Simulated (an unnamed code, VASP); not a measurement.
# HfSeS in VASP and in the unnamed code

INCAR

```
SYSTEM = HfSeS
PREC     = Accurate       ! precision mode
ENCUT    = 520            ! plane-wave cutoff, eV
EDIFF    = 1E-7           ! SCF threshold, eV
ISMEAR   = 0              ! smearing method
SIGMA    = 0.05           ! smearing width, eV
LREAL    = .False.        ! projectors in reciprocal space
LASPH    = .True.         ! aspherical terms in the spheres
NELM     = 100            ! most SCF steps
ALGO     = Normal         ! electronic algorithm
ISIF     = 2              ! what is computed and relaxed
LWAVE    = .False.        ! write WAVECAR
LCHARG   = .False.        ! write CHGCAR
LDIPOL   = .True.       
IDIPOL   = 3            
DIPOL    = 0.5 0.5 0.277
GGA      = PE             ! functional
IVDW     = 12             ! dispersion correction
NBANDS   = 18             ! bands
```

The input KPOINTS:

```
regular mesh
0
Gamma
  9 9 1
  0 0 0
```

File POSCAR:

```
HfSeS
1.0
    3.6754652049      0.0000000000      0.0000000000
   -1.8377326025      3.1830462382      0.0000000000
    0.0000000000      0.0000000000     20.0358552309
Hf S Se
1 1 1
Direct
    0.0000000000      0.0000000000      0.2812299156
    0.3333333333      0.6666666667      0.3511632096
    0.6666666667      0.3333333333      0.1996420893
```

Input for the unnamed code:

```yaml
crystal:
  lattice:
    - [3.6754652049, 0.0, 0.0]
    - [-1.8377326025, 3.1830462382, 0.0]
    - [0.0, 0.0, 20.0358552309]
  atoms:
    - { symbol: Hf, position: [0.0, 0.0, 0.2812299156] }
    - { symbol: S, position: [0.3333333333, 0.6666666667, 0.3511632096] }
    - { symbol: Se, position: [0.6666666667, 0.3333333333, 0.1996420893] }
basis:
  ecutwfc: 420
kpoints:
  mp_grid: { grid: [9, 9, 1] }
hamiltonian:
  xc: pbe
  dispersion: d3bj
scf:
  occupations: { method: gaussian, width: 0.05 }
output:
  forces: true
  eigenvalues: true
efield:
  axis: 3
  dipole_correction: true
  ramp_width: 0.04
```

Alike in both runs: task single point; functional PBE; dispersion D3(BJ); k mesh 9 × 9 × 1; occupations gaussian, width 0.05 eV; no spin polarisation.

```csv
,VASP,unnamed code
version,VASP 6.6.1,unnamed code
potentials or method,"VASP PAW PBE potentials, release 64 (Hf_pv, S, Se)","scalar-relativistic, plane waves, PAW"
plane-wave cutoff (eV),520,420
valence electrons in the cell,22,48
```

|  | VASP | unnamed code | unnamed code less VASP |
| --- | --- | --- | --- |
| gap on the k mesh at the Fermi level (eV) | 0.76 | 0.75 | -0.011 |
| least direct gap on the mesh (eV) | 1.61 | 1.60 | -0.011 |
| rms of the force components (eV/Å) | 0.026 | 0.001 | -0.0250 |

Atom by atom the forces differ by 0.026 eV/Å (rms over components). The two sets of potentials don't hold the same shells in valence.

Caveats: spin-orbit coupling is left out, which moves the levels of the heavy elements.

Run times:

- unnamed code: 8 s of wall time on 1 thread of an Intel Xeon Platinum 8259CL (Skylake/Cascade Lake), started by `dft run input.yaml --threads 1 --pin off --max-ram 3072MiB --backend cpu --events-out ev --progress --plain --runs-dir out`.

Each run was timed once on a shared host, so it is rough. A time includes anything else that the run computed. The unnamed code was a development build. These times show the scale of the cost.
